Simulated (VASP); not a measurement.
Level of theory: PBE GGA, VASP's PBE PAW potentials (set 64) (plane waves; VASP).

VASP ran on this input.

**INCAR**
```
LORBIT=11   # lm-projected
LMAXMIX=6
ISMEAR=0
ISIF=2
SYSTEM=GdScO3
ALGO=Normal   # blocked Davidson
LWAVE=.False.
GGA=PE   # PBE
LASPH=.True.
LREAL=Auto   # projection in real space or not
ISPIN=2   # spin-polarised
EDIFF=1E-6
PREC=Accurate
ENCUT=400   # plane-wave cut-off (eV)
LCHARG=.False.
SIGMA=0.02
NELM=100
```

**POSCAR**
```
GdScO3
5.8143480
  1.0000000000   0.0000000000   0.0000000000
  0.0000000000   1.3831621362   0.0000000000
  0.0000000000   0.0000000000   0.9537067613
Gd Sc O
4 4 12
direct
  0.0603400000   0.7500000000   0.9811400000
  0.9396600000   0.2500000000   0.0188600000
  0.4396600000   0.2500000000   0.4811400000
  0.5603400000   0.7500000000   0.5188600000
  0.5000000000   0.5000000000   0.0000000000
  0.0000000000   0.5000000000   0.5000000000
  0.0000000000   0.0000000000   0.5000000000
  0.5000000000   0.0000000000   0.0000000000
  0.3038500000   0.5650200000   0.6935700000
  0.6961500000   0.4349800000   0.3064300000
  0.1961500000   0.4349800000   0.1935700000
  0.8038500000   0.5650200000   0.8064300000
  0.8038500000   0.9349800000   0.8064300000
  0.1961500000   0.0650200000   0.1935700000
  0.6961500000   0.0650200000   0.3064300000
  0.3038500000   0.9349800000   0.6935700000
  0.5516600000   0.2500000000   0.8762900000
  0.4483400000   0.7500000000   0.1237100000
  0.9483400000   0.7500000000   0.3762900000
  0.0516600000   0.2500000000   0.6237100000
```

KPOINTS:
```
kpoints
0
Gamma
4 3 4
0 0 0
```

POTCAR, in this order: Gd Sc_sv O (PBE.64 set). Program: vasp_std. The INCAR's line for the spin-polarised start is left out here.

At this cut-off the stress carries a Pulay error, which pulls relaxed volumes low. The run has a spin-polarised start. The state computed is ferromagnetic. Other spin orders were not tried in this run.

Question: Predict the energy per atom (σ→0), cell moment, pressure, band gap (on the k-mesh).

Answer: 
```
Item                               Result
------------------------  ---------------
energy per atom (σ→0)     -10.080 eV/atom
cell moment                      28.00 μB
band gap (on the k-mesh)          3.11 eV
pressure                        -7.17 GPa
```

**OSZICAR**
```
...
DAV:  13    -0.201588157968E+03   -0.16080E-02   -0.13290E-02 17784   0.897E-01    0.495E+00
DAV:  14    -0.201590070390E+03   -0.19124E-02   -0.15259E-02 17344   0.560E-01    0.154E+00
DAV:  15    -0.201590330883E+03   -0.26049E-03   -0.96721E-04 16304   0.172E-01    0.787E-01
DAV:  16    -0.201590497255E+03   -0.16637E-03   -0.22733E-04 15472   0.156E-01    0.480E-01
DAV:  17    -0.201590527509E+03   -0.30253E-04   -0.13629E-04 16240   0.891E-02    0.206E-01
DAV:  18    -0.201590525571E+03    0.19380E-05   -0.18958E-05 15224   0.366E-02    0.268E-01
DAV:  19    -0.201590525010E+03    0.56015E-06   -0.12428E-06  8072   0.203E-02
   1 F= -.20159053E+03 E0= -.20159053E+03  d E =-.208428E-73  mag=    28.0000
```

The structure comes from a computed database's GdScO3 entry (orthorhombic perovskite, Pnma) with its cell rescaled, so the pressure is not that of the entry's own cell; how the phase stands against other phases isn't given here. The cell was not relaxed at this level.
